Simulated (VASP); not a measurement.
Wanted: the native input for a VASP 6.6.1 run.

| Quantity | Value |
| --- | --- |
| Task | relaxation of cell and atoms |
| Functional | PBE |
| Potentials or basis | VASP PAW PBE potentials, release 64 (Cd, Te, O) |
| Cutoff | 520 eV |
| k mesh | 4 × 4 × 2 |
| Occupations | gaussian, width 0.15 eV |
| Spin | no spin polarisation |
| Further INCAR settings | PREC = Normal; ALGO = Fast; EDIFF = 0.0001; IBRION = 2; EDIFFG = -0.08; NSW = 24; ISIF = 3 |

The structure of Cd4TeO3 lies in POSCAR:

```
Cd4TeO3
1.0
    3.8923058800      0.0000000000      0.0000000000
    0.0000000000      3.8923058800      0.0000000000
    0.0000000000      0.0000000000      9.2113648900
Cd Te O
4 1 3
Direct
    0.0000000000      0.5000000000      0.8414371600
    0.5000000000      0.0000000000      0.1585628400
    0.0000000000      0.5000000000      0.1585628400
    0.5000000000      0.0000000000      0.8414371600
    0.5000000000      0.5000000000      0.5000000000
    0.0000000000      0.0000000000      0.7256186600
    0.0000000000      0.0000000000      0.2743813400
    0.5000000000      0.5000000000      0.0000000000
```

The cell was built by a generator and needn't be a form met in nature.

The input as run:

INCAR

```
SYSTEM = Cd4TeO3
  PREC = Normal
  ENCUT = 520
  EDIFF = 1E-4
  ISMEAR = 0
  SIGMA = 0.15
  LREAL = .False.
  LASPH = .True.
  NELM = 60
  ALGO = Fast
  ISIF = 3
  LWAVE = .False.
  LCHARG = .False.
  GGA = PE
  IBRION = 2
  NSW = 24
  EDIFFG = -0.08
```

KPOINTS

```
regular mesh
0
Gamma
  4 4 2
  0 0 0
```

Potentials or basis: VASP PAW PBE potentials, release 64 (Cd, Te, O).

The run is started by

```sh
$ cat potpaw_PBE.64/Cd/POTCAR potpaw_PBE.64/Te/POTCAR potpaw_PBE.64/O/POTCAR > POTCAR
$ mpirun -np 1 vasp_std > vasp.out
```

It gave:

```json
{
 "Relaxed volume": "18.41 Å³/atom",
 "Relaxed cell": "a = 4.409 Å, b = 4.409 Å, c = 7.577 Å, α = 90.00°, β = 90.00°, γ = 90.00°",
 "Space group after relaxing (to 0.05 Å)": "P4/mmm (No. 123)",
 "Energy gained by relaxing": "396.0 meV/atom",
 "Ionic steps": "22",
 "Pressure after relaxing": "-0.1 GPa",
 "Largest force after relaxing": "0.079 eV/Å",
 "Band gap on the k mesh": "none (metal or under the smearing width)"
}
```

Caveat: the k mesh is coarse (spacing up to 0.40 Å⁻¹), so the values aren't converged; the relaxation stopped at a loose force limit of 0.08 eV/Å, so its end isn't a converged minimum.

Wall time 4.3 min on 1 thread of Intel(R) Xeon(R) 6975P-C (Granite Rapids), on a shared host, peak memory 0.23 GiB.
